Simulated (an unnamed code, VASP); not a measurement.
# NaCdCl3 in two plane-wave programs, part 2 of 3

Wanted: the spread between two codes on one cell, functional and k mesh. The cell is generated by rule, not measured, and may not be a known phase. The cell is taken from a series of runs on this material, whose earlier steps may have relaxed, scaled, displaced or heated it; both programs get it as it stands.

VASP 6.6.1 and the unnamed code.

So far: Set-up; VASP: relaxation of cell and atoms, r2SCAN, pair 1.

## (3) the unnamed code: relaxation of cell and atoms, r2SCAN, pair 1

Level of this step: the unnamed code beside VASP: Kohn-Sham DFT, plane waves, r2SCAN (unnamed code).

The unnamed code runs on its PAW soft_1 files.

The same cell, functional, mesh and smearing now go to the unnamed code, which takes its cutoff from its data sets.

Contents of input.yaml:

```yaml
crystal:
  lattice:
    - [5.169590516, 0.0, 0.0]
    - [0.0, 5.169590516, 0.0]
    - [0.0, 0.0, 5.169590516]
  atoms:
    - { symbol: Na, position: [0.0, 0.0, 0.0] }
    - { symbol: Cd, position: [0.5, 0.5, 0.5] }
    - { symbol: Cl, position: [0.5, 0.5, 0.0] }
    - { symbol: Cl, position: [0.5, 0.0, 0.5] }
    - { symbol: Cl, position: [0.0, 0.5, 0.5] }
kpoints:
  mp_grid: { grid: [4, 4, 4] }
hamiltonian:
  xc: r2scan
  pseudopotentials: { kind: paw, paw: { folder: soft_1 } }
scf:
  occupations: { method: gaussian, width: 0.02 }
output:
  forces: true
  stress: true
  eigenvalues: true
  write_density: true
  write_potential: true
  elf: true
  volumetric_format: npy
relax:
  adjacent_minimum: "off"
  f_tol: 0.005
  max_steps: 80
  cell: { stress_tol: 0.05 }
```

Started as:

```
$ dft run input.yaml --threads 4 --pin off --max-ram 16384MiB --backend cpu --events-out ev --progress --plain --runs-dir out
```

Numbers of over 12 decimals in the logs are rounded to 6 here.

Log:

```text
Engine: dft, aarch64-unknown-linux-gnu
Pseudopotentials: kind: paw
Pseudopotential: Na, paw, valence charge 9, recommended cutoff 500 eV (meta_gga), soft_1/Na.paw
Pseudopotential: Cd, paw, valence charge 20, recommended cutoff 500 eV (meta_gga), soft_1/Cd.paw
Pseudopotential: Cl, paw, valence charge 7, recommended cutoff 500 eV (meta_gga), soft_1/Cl.paw
Functional definition: r2SCAN
  parameter k0 = 0.174
  parameter k1 = 0.065
  parameter a1 = 4.9479
  exchange = r2scan_x(k0 = k0, k1 = k1, a1 = a1)
  correlation = r2scan_c
Crystal: 5 atoms, lattice volume = 138.156 Å³
Basis set: ecut = 500 eV, 3431 PW (Γ), exchange–correlation on 160×160×160 points (64 copies of the dense FFT grid, shifted against one another)
Bands: 30, of which v1, the nominal top of the filled ones, is band 25 counted from 1 (24 counted from 0)
Symmetry: 48 space group operations
Space group: Pm-3m (ITA 221), of the structure as read, at distance tolerance 5.2e-5 Å
k-points: 10 of 64
Non-local potential: Na, projectors of the file, l = 0: 3, l = 1: 2, l = 2: 1
Non-local potential: Cd, projectors of the file, l = 0: 3, l = 1: 2, l = 2: 2, l = 3: 1
Non-local potential: Cl, projectors of the file, l = 0: 2, l = 1: 2, l = 2: 1
PAW form: soft (Blöchl's): semilocal exchange-correlation on the pseudo side does not see the compensation charge
PAW frozen core: Na, regenerated for the run's functional (the file was generated under x = pbe(κ = 0.804, μ = 0.219515), c = pbe(β = 0.066725))
PAW frozen core: Cd, regenerated for the run's functional (the file was generated under x = pbe(κ = 0.804, μ = 0.219515), c = pbe(β = 0.066725))
PAW frozen core: Cl, regenerated for the run's functional (the file was generated under x = pbe(κ = 0.804, μ = 0.219515), c = pbe(β = 0.066725))
PAW one-centre angular grid: Na, 302 points (default); XC on 317 of its mesh's 2451 points in the sphere
PAW one-centre angular grid: Cd, 590 points (default); XC on 160 Gauss nodes
PAW one-centre angular grid: Cl, 302 points (default); XC on 160 Gauss nodes
Initial density: superposition of atomic densities (chi_scale 0.1, normalization cell, long waves kept (reshape's long-wave potential 0.01 eV rms))
Initial wavefunctions: pseudopotential atomic-orbital guess
Functional: x = r2scan, c = r2scan; τ floored in thin density (d = 2e-4 eV/Å³)
SCF iter   1: F=—  HF=-13016.865124 eV  |F-HF|=—  |Δ(HF+E_count)|=         —  Δρ=6.69e-2  dr2=5.35e0  dr2_τ=1.28e-2  ethr=3.10e-3  ⟨swp⟩=7.8  Hψ=1414  notcnv=0
preconditioner: auto → Resta (q_TF=auto, 2.303 Å⁻¹)  ε∞=3.0  [insulator: Δε(μ)=1.446 eV  Ē_g=12.925 eV  σ=0.020 eV  W_gap=1.00  n_scr=26 (ndim 8)  ℏωp=18.4 eV  f_vac=0.056  D(μ)=0.00/eV (n_scr^D=0)  ε∞_Penn≈3.0]
SCF iter   2: F=—  HF=-13014.963551 eV  |F-HF|=—  |Δ(HF+E_count)|=    1.90e0  Δρ=1.90e-2  dr2=4.72e-1  dr2_τ=7.40e-2  ethr=3.10e-3  ⟨swp⟩=3.0  Hψ=710  notcnv=0  defer=10
SCF iter   3: F=—  HF=-13014.886454 eV  |F-HF|=—  |Δ(HF+E_count)|=   7.71e-2  Δρ=7.01e-3  dr2=6.17e-2  dr2_τ=2.14e-3  ethr=9.44e-4  ⟨swp⟩=3.0  Hψ=567  notcnv=0  defer=10
SCF iter   4: F=—  HF=-13014.891996 eV  |F-HF|=—  |Δ(HF+E_count)|=   5.54e-3  Δρ=1.24e-3  dr2=2.50e-3  dr2_τ=1.48e-4  ethr=1.23e-4  ⟨swp⟩=3.2  Hψ=661  notcnv=0  defer=10
SCF iter   5: F=—  HF=-13014.893144 eV  |F-HF|=—  |Δ(HF+E_count)|=   1.15e-3  Δρ=4.23e-4  dr2=1.87e-4  dr2_τ=1.21e-5  ethr=5.00e-6  ⟨swp⟩=2.6  Hψ=547  notcnv=0  defer=10
SCF iter   6: F=—  HF=-13014.893327 eV  |F-HF|=—  |Δ(HF+E_count)|=   1.82e-4  Δρ=6.66e-5  dr2=5.76e-6  dr2_τ=8.04e-7  ethr=3.74e-7  ⟨swp⟩=2.0  Hψ=527  notcnv=0  defer=10
SCF iter   7: F=—  HF=-13014.893339 eV  |F-HF|=—  |Δ(HF+E_count)|=   1.30e-5  Δρ=1.37e-5  dr2=3.03e-7  dr2_τ=2.25e-8  ethr=1.15e-8  ⟨swp⟩=2.0  Hψ=498  notcnv=0  defer=10
SCF iter   8: F=-13014.893340 eV  HF=-13014.893340 eV  |F-HF|=6.72e-9  |Δ(HF+E_count)|=   2.26e-7  Δρ=4.49e-6  dr2=3.07e-8  dr2_τ=2.86e-9  ethr=2.00e-10  ⟨swp⟩=18.2  Hψ=2511  notcnv=0
SCF 1 converged in 8 iterations: F = -13014.893340 eV  dr2 = 3.07e-8
  greatest PAW one-centre occupation: 1.002 electrons in one spin orbital (limit 2), on the Na atom at site 0 (counted from 0), in its partial waves of l = 0
relax step   1: F+E_penalty+E_count = -13014.89333970 eV  Δ(F+E_penalty+E_count) = +0.000e0 eV  max|allowed force component| = 3.458e-28 eV/Å  Δτ_max = 0.0000 Å  P = -0.008 GPa  Ω = 138.156 Å³  (8 SCF iters, dr2 threshold 1.00e-7 eV, accepted)
Initial density: handed on by an earlier stage of this run
Initial wavefunctions: pseudopotential atomic-orbital guess (no wavefunctions were taken with the density)
iter 1 solved again at ethr=3.01e-7 eV; its pass at ethr=3.10e-3 eV (dr2=1.51e-4 eV) is discarded
SCF iter   1: F=—  HF=-13014.893347 eV  |F-HF|=—  |Δ(HF+E_count)|=         —  Δρ=4.65e-6  dr2=3.53e-8  dr2_τ=2.56e-9  ethr=3.01e-7  ⟨swp⟩=3.8  Hψ=2317  notcnv=0
eigensolver tolerance schedule: the retry pair's looser diagonalisation over-reported the residual by 4263.25 of it (diagonalisation noise at 0.71 of the residual, at the tolerance the schedule requests for it); recorded, not acted on — ethr = c·dr2/N_el stays at c = 1.0e-1
preconditioner: auto → Resta (q_TF=auto, 2.303 Å⁻¹)  ε∞=3.1  [insulator: Δε(μ)=2.592 eV  Ē_g=12.565 eV  σ=0.020 eV  W_gap=1.00  n_scr=26 (ndim 8)  ℏωp=18.4 eV  f_vac=0.219  D(μ)=0.00/eV (n_scr^D=0)  ε∞_Penn≈3.1]
SCF iter   2: F=—  HF=-13014.893340 eV  |F-HF|=—  |Δ(HF+E_count)|=   7.34e-6  Δρ=3.01e-6  dr2=1.38e-8  dr2_τ=4.33e-10  ethr=7.07e-11  ⟨swp⟩=3.3  Hψ=703  notcnv=0
SCF iter   3: F=—  HF=-13014.893340 eV  |F-HF|=—  |Δ(HF+E_count)|=   4.17e-9  Δρ=1.14e-6  dr2=3.52e-9  dr2_τ=1.25e-10  ethr=2.75e-11  ⟨swp⟩=2.7  Hψ=572  notcnv=0
SCF iter   4: F=—  HF=-13014.893340 eV  |F-HF|=—  |Δ(HF+E_count)|=   3.50e-9  Δρ=3.95e-7  dr2=4.39e-10  dr2_τ=1.44e-11  ethr=7.04e-12  ⟨swp⟩=2.0  Hψ=366  notcnv=0
SCF iter   5: F=—  HF=-13014.893340 eV  |F-HF|=—  |Δ(HF+E_count)|=  3.00e-10  Δρ=2.12e-7  dr2=5.37e-11  dr2_τ=1.18e-12  ethr=1.00e-12  ⟨swp⟩=2.0  Hψ=385  notcnv=0
SCF iter   6: F=-13014.893340 eV  HF=-13014.893340 eV  |F-HF|=3.64e-12  |Δ(HF+E_count)|=  1.82e-12  Δρ=2.59e-8  dr2=7.65e-13  dr2_τ=2.08e-14  ethr=1.00e-12  ⟨swp⟩=6.4  Hψ=1422  notcnv=0
SCF 2 converged in 6 iterations: F = -13014.893340 eV  dr2 = 7.65e-13
relax step   2: F+E_penalty+E_count = -13014.89333970 eV  Δ(F+E_penalty+E_count) = -7.956e-9 eV  max|allowed force component| = 2.273e-28 eV/Å  Δτ_max = 0.0000 Å  P = -0.008 GPa  Ω = 138.156 Å³  stress off target by 8.07e-3 GPa  SCF on the basis re-selected at this cell (its energy is not comparable with the rows above)  (6 SCF iters)
basis re-selected at this cell: Δ(F+E_penalty+E_count) = -7.956e-9 eV, ΔP = +0.000 GPa vs the last step (what re-selecting the basis moved, of the pressure what is left beyond the Pulay correction that the steps carried, after the strain that the cell walked since its last selection, with what the two solves' SCF thresholds leave and, on support functions, any second-order correction that the steps lacked; it is no m [...]
SCF converged after 6 iterations
Free energy (F): -13014.893340 eV
Harris-Foulkes:  -13014.893340 eV  (|F-HF|=3.64e-12)
Internal energy: -13014.893340 eV  (E = F + TS)
E sigma→0 (E₀):  -13014.893340 eV
Fermi energy:    3.228433 eV
--- Per-component energies (eV) ---
  E_band       = -918.346064
  E_kinetic    = 1011.274193
  E_local      = -7014.421781  (includes V_loc(G=0)·N_el)
  E_nonlocal   = 496.724858
  E_hartree    = 2951.077150
  E_xc         = -493.621974
  E_vxc        = -651.433797  (∫ρ·V_xc dr)
  E_paw        = -6423.839966  (= ΣΔE_a)
  E_vpaw       = -702.340509  (= ΣTr[D̂ρ^β])
  E_aug_tail   = 0.000003  (compensation charges beyond the density's cutoff)
  E_vtau       = 39.696738  (kinetic-family band-sum trace: ∫τ·v_τ [+ j·A + Jᵃ·Aᵃ] dr)
  E_ewald      = -3541.085570
  E_core_change = -1.000252  (= ΣΔE_core)
  E_smearing   = -0.000000  (= −TS)
  E_closure    = 0.000000  (closes the sum)
  Σ components = -13014.893340   (vs F -13014.893340, Δ=0.00e0)
--- Forces (eV/Å), atoms counted from 1 ---
  atom   1  Na    -0.00000000     0.00000000     0.00000000
  atom   2  Cd     0.00000000     0.00000000     0.00000000
  atom   3  Cl     0.00000000     0.00000000     0.00000000
  atom   4  Cl     0.00000000    -0.00000000    -0.00000000
  atom   5  Cl     0.00000000     0.00000000    -0.00000000
  max |Σ_I F_I| component: 4.62e-28 eV/Å
--- Stress (GPa, compression-positive) ---
       -0.008067       0.000000       0.000000
        0.000000      -0.008067       0.000000
        0.000000       0.000000      -0.008067
  P = ⅓ Tr σ = -0.0081 GPa (-0.081 kbar)
--- Band table (eV; the first three rows and the last of 10) ---
  k-point 0: bands = [... 21 lower, 0.9714, 1.1072, 1.1072, 1.1072, 4.5246, 6.4476, 10.4231, 10.4231, ... 1 higher]
  k-point 1: bands = [... 21 lower, 0.9107, 0.9107, 1.0713, 1.0713, 5.6232, 7.0439, 9.9481, 11.0913, ... 1 higher]
  k-point 2: bands = [... 21 lower, 0.8115, 0.8184, 1.0619, 1.0619, 7.1375, 8.1625, 8.8280, 11.2378, ... 1 higher]
  k-point 9: bands = [... 21 lower, 1.6157, 1.6157, 1.9321, 1.9321, 7.3886, 9.0813, 9.0813, 9.0813, ... 1 higher]
--- Relaxed structure (1 steps of the walk, 1 accepted, 1 SCFs on fresh bases) ---
  F+E_penalty+E_count = -13014.89333970 eV   max|allowed force component| = 2.273e-28 eV/Å   (the final SCF, on the basis selected at the relaxed cell)
  cell:  # Å, volume = 138.1556 Å³
    - [5.169590516, 0.0, 0.0]
    - [0.0, 5.169590516, 0.0]
    - [0.0, 0.0, 5.169590516]
  atoms:
    - { symbol: Na, position: [0.0, 0.0, 0.0] }
    - { symbol: Cd, position: [0.500000, 0.500000, 0.500000] }
    - { symbol: Cl, position: [0.500000, 0.500000, 0.0] }
    - { symbol: Cl, position: [0.500000, 0.0, 0.500000] }
    - { symbol: Cl, position: [0.0, 0.500000, 0.500000] }
```

It took 4 s on 4 threads of Arm Neoverse V2, shared host; peak memory 0.69 GiB.

Reading the cycles: dr2 is the Hartree energy of the density residual (eV), the measure of convergence; HF is the Harris–Foulkes estimate of the energy, which meets the free energy F at convergence.

## (4) Differences

Known differences besides the potentials themselves: VASP keeps PBE cores, the unnamed code makes them for the functional; the data sets hold 50 valence electrons in the unnamed code (on its PAW soft_1 files) and 40 in VASP; the cutoff is 500 eV in the unnamed code and 550 eV in VASP; the unnamed code adds a Pulay correction to the stress that steers its cell, VASP none. Total energies have different zeros and are not compared.

Both answers:

| quantity | unnamed code | VASP | difference |
| --- | --- | --- | --- |
| volume (Å³) | 138.16 | 138.53 | -0.27 % |
| edge a after relaxation, in the typed setting (Å) | 5.170 | 5.174 | -0.09 % |

## (5) VASP: relaxation of cell and atoms, r2SCAN, pair 2

The relaxed volume is the usual yardstick between codes: in a stiff, nearly cubic crystal its relative difference is about their pressure difference at one cell divided by the bulk modulus. Its start cell is another than that of the pair before, and may be another structure of the material.

Contents of INCAR:

```
SYSTEM = NaCdCl3
PREC = Accurate
ENCUT = 550
EDIFF = 1E-07
NELM = 120
ISMEAR = 0
SIGMA = 0.01
LREAL = .FALSE.
ALGO = Normal
METAGGA = R2SCAN
LASPH = .TRUE.
NBANDS = 26
LORBIT = 11
LWAVE = .FALSE.
LCHARG = .FALSE.
ISIF = 3
IBRION = 2
NSW = 80
EDIFFG = -0.005
GGA_COMPAT = .FALSE.
NELMIN = 4
EFERMI = MIDGAP
LMIXTAU = .TRUE.
KPAR = 2
```

Contents of POSCAR:

```
NaCdCl3
1.0
    5.2106730000      0.0000000000      0.0000000000
    0.0000000000      5.2106730000      0.0000000000
    0.0000000000      0.0000000000      5.2445510000
Na Cd Cl
1 1 3
Direct
    0.0000000000      0.0000000000      0.7893444072
    0.5000000000      0.5000000000      0.5093404564
    0.5000000000      0.0000000000      0.5672872663
    0.5000000000      0.5000000000      0.0286154144
    0.0000000000      0.5000000000      0.5672872663
```

Contents of KPOINTS:

```
Automatic mesh
0
Gamma
4 4 4
0 0 0
```

Potentials, in the order of the species: Na_pv, Cd and Cl (PBE family, release 64).

Started as:

```
$ mpirun -np 2 vasp_std
```

Log:

```text
[banner, memory and clock lines left out]
running    2 mpi-ranks, on    1 nodes
[...]
[... a notice as in an earlier step ...]

 LDA part: xc-table for (None), standard interpolation
 POSCAR, INCAR and KPOINTS ok, starting setup
[...]
entering main loop
       N       E                     dE             d eps       ncg     rms          rms(c)
DAV:   1     0.317451683553E+03    0.31745E+03   -0.19646E+04   936   0.152E+03
DAV:   2    -0.224424123760E+02   -0.33989E+03   -0.32779E+03  1102   0.367E+02
DAV:   3    -0.584476906221E+02   -0.36005E+02   -0.34778E+02  1114   0.120E+02
DAV:   4    -0.593104570956E+02   -0.86277E+00   -0.86156E+00  1130   0.203E+01
[...]
DAV:  23    -0.494039162112E+02   -0.62905E-06   -0.33401E-07   838   0.601E-03    0.738E-04
DAV:  24    -0.494039163810E+02   -0.16982E-06   -0.15022E-07   820   0.406E-03    0.286E-04
DAV:  25    -0.494039164165E+02   -0.35532E-07   -0.12791E-08   794   0.122E-03
   1 F= -.49403916E+02 E0= -.49403916E+02  d E =-.494039E+02
[... from here on, the cycles between the ionic steps are left out ...]
   2 F= -.49404070E+02 E0= -.49404070E+02  d E =-.153369E-03
   4 F= -.49404091E+02 E0= -.49404091E+02  d E =-.174232E-03
   5 F= -.49404213E+02 E0= -.49404213E+02  d E =-.121854E-03
   6 F= -.49404525E+02 E0= -.49404525E+02  d E =-.434437E-03
   7 F= -.49404432E+02 E0= -.49404432E+02  d E =-.341157E-03
   8 F= -.49404603E+02 E0= -.49404603E+02  d E =-.512377E-03
   9 F= -.49404609E+02 E0= -.49404609E+02  d E =-.518001E-03
  10 F= -.49404653E+02 E0= -.49404653E+02  d E =-.445163E-04
  11 F= -.49404676E+02 E0= -.49404676E+02  d E =-.673477E-04
[...]
reached required accuracy - stopping structural energy minimisation
```

Hardware: 2 MPI ranks of Intel Xeon Platinum 8259CL at 2.50GHz (Skylake/Cascade Lake), shared host.

From OUTCAR (step 5):

```text
  Total        0.0144827      0.0144827      0.0122184      0.0000000      0.0000000      0.0000000
  in kB        0.1624654      0.1624654      0.1370642      0.0000000      0.0000000      0.0000000
  external PRESSURE =       0.1539984 kB  Pullay stress =       0.0000000 kB

 POSITION                                       TOTAL-FORCE (eV/Angst)
 -----------------------------------------------------------------------------------
      0.00000      0.00000      4.12489         0.000000     -0.000000      0.001972
      2.60787      2.60787      2.67504         0.000000     -0.000000     -0.002280
      2.60787      0.00000      2.98688         0.000000      0.000000     -0.001776
      2.60787      2.60787      0.15144         0.000000      0.000000      0.003860
      0.00000      2.60787      2.98688         0.000000     -0.000000     -0.001776
 -----------------------------------------------------------------------------------
    total drift:                                0.000000     -0.000000      0.003723

  FREE ENERGIE OF THE ION-ELECTRON SYSTEM (eV)
  ---------------------------------------------------
  free  energy   TOTEN  =       -49.4046759969 eV

  energy  without entropy=      -49.4046759969  energy(sigma->0) =      -49.40467600

[... 1 part as in an earlier step ...]

[... 3 further parts left out ...]
[key lines of the parts left out:]
E-fermi :  -0.1254
```

## (6) the unnamed code: relaxation of cell and atoms, r2SCAN, pair 2

The same cell, functional and mesh now go to the unnamed code, which takes its cutoff from its data sets.

The cell is taken from a series of runs on this material, whose earlier steps may have relaxed, scaled, displaced or heated it; both programs get it as it stands.

Contents of input.yaml:

```yaml
crystal:
  lattice:
    - [5.2106729969, 0.0, 0.0]
    - [0.0, 5.2106729969, 0.0]
    - [0.0, 0.0, 5.2445508577]
  atoms:
    - { symbol: Na, position: [0.0, 0.0, 0.7893444014] }
    - { symbol: Cd, position: [0.5, 0.5, 0.5093404736] }
    - { symbol: Cl, position: [0.5, 0.0, 0.5672872212] }
    - { symbol: Cl, position: [0.5, 0.5, 0.0286153821] }
    - { symbol: Cl, position: [0.0, 0.5, 0.5672872212] }
kpoints:
  mp_grid: { grid: [4, 4, 4] }
hamiltonian:
  xc: r2scan
  pseudopotentials: { kind: paw, paw: { folder: soft_1 } }
scf:
  occupations: { method: fixed }
output:
  forces: true
  stress: true
  eigenvalues: true
relax:
  adjacent_minimum: "off"
  f_tol: 0.001
  max_steps: 60
  cell: { stress_tol: 0.01 }
```

Started as:

```
$ dft run input.yaml --threads 4 --pin off --max-ram 16384MiB --backend cpu --events-out ev --progress --plain --runs-dir out
```

Log:

```text
[...]
Crystal: 5 atoms, lattice volume = 142.395 Å³
Basis set: ecut = 500 eV, 3711 PW (Γ), exchange–correlation on 160×160×160 points (64 copies of the dense FFT grid, shifted against one another)
Bands: 30, of which v1, the nominal top of the filled ones, is band 25 counted from 1 (24 counted from 0)
Symmetry: 8 space group operations
[...]
cell:  # Å, volume = 142.3954 Å³
    - [5.2106729969, 0.0, 0.0]
    - [0.0, 5.2106729969, 0.0]
    - [0.0, 0.0, 5.2445508577]
  atoms:
    - { symbol: Na, position: [0.0, 0.0, 0.7893444014] }
    - { symbol: Cd, position: [0.5, 0.5, 0.5093404736] }
    - { symbol: Cl, position: [0.5, 0.0, 0.5672872212] }
    - { symbol: Cl, position: [0.5, 0.5, 0.0286153821] }
    - { symbol: Cl, position: [0.0, 0.5, 0.5672872212] }
[key lines of the parts left out:]
SCF converged after 6 iterations
Free energy (F): -13015.135785 eV
Fermi energy:    1.415272 eV
P = ⅓ Tr σ = 0.0018 GPa (0.018 kbar)
```

Wall time 9.2 s (4 threads of Arm Neoverse V2, shared host); peak memory 0.65 GiB.

## (7) Comparison

What differs besides the data sets and the points named for the pairs above, as far as they apply: fixed occupations in the unnamed code, narrow Gaussian smearing in VASP; the data sets hold 50 valence electrons in the unnamed code (on its PAW soft_1 files) and 40 in VASP. Total energies have different zeros and are not compared.

Both answers:

| quantity | unnamed code | VASP | difference |
| --- | --- | --- | --- |
| volume (Å³) | 142.40 | 142.82 | -0.30 % |
| edge a after relaxation, in the typed setting (Å) | 5.211 | 5.216 | -0.10 % |
| edge c after relaxation, in the typed setting (Å) | 5.245 | 5.250 | -0.10 % |

(Continued in part 3 of 3.)

[Lines on the potential files, build, host, timing and source positions are cut from VASP's logs without a mark.]

[Logs are printed without paths, hosts, clocks, repeated set-up lines and the standing remarks that a program may print on its own settings, such as how far it seeks lower states.]

[Hosts, paths, dates, database ids (printed as entryN), source tags and the programs' standing remarks are cut or masked in the printed files.]

[VASP runs that did not converge can be left out without a line of their own.]
